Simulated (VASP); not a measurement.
A convergence study with VASP on TiO$_{2}$ (rutile): one setting is varied, all else stays as given below, so the limit is that of these other settings. Each run relaxes cell and ions from the cell shown. The basis is that of the starting cell, so low cut-offs carry a Pulay error.

```xyz
6
Lattice="4.5900 0.0000 0.0000 0.0000 4.5900 0.0000 0.0000 0.0000 2.9600" Properties=species:S:1:pos:R:3 pbc="T T T"
Ti     0.0000     0.0000     0.0000
Ti     2.2950     2.2950     1.4800
O      1.4000     1.4000     0.0000
O      3.6949     0.8951     1.4800
O      0.8951     3.6949     1.4800
O      3.1900     3.1900     0.0000
```

All values below come from PBE GGA, VASP's PBE PAW potentials (set 64) (plane waves; VASP). The tightest run used: 800 eV cut-off, 4×4×6 Γ-centred mesh, Gaussian smearing of 0.050 eV, potentials Ti_sv O.

Gaps are read on the run's mesh, which can miss a band edge.

```
setting      relaxed volume (Å³/atom)  E (eV/atom)  gap on the mesh (eV)  plane waves
-----------  ------------------------  -----------  --------------------  -----------
ENCUT = 250                     8.622      -9.8144                 2.211          584
ENCUT = 300                     9.374      -9.1832                 1.993          752
ENCUT = 350                     9.966      -8.9874                 1.892          950
ENCUT = 400                    10.363      -8.9508                 1.847         1154
ENCUT = 450                    10.576      -8.9449                 1.823         1368
```

These are the cheaper rows. Estimate the results at ENCUT = 800, and how far the last row shown lies from them.

| quantity | tightest run | last row shown is off by |
|---|---|---|
| relaxed volume (Å³/atom) | 10.677 | -0.101 |
| E (eV/atom) | -8.9500 | 0.0051 |
| gap on the mesh (eV) | 1.823 | 0.000 |

Left out are rungs that failed or repeat a setting and relaxations that didn't move; long series are thinned to 24 rows.

The compound is TiO2 in the rutile structure.
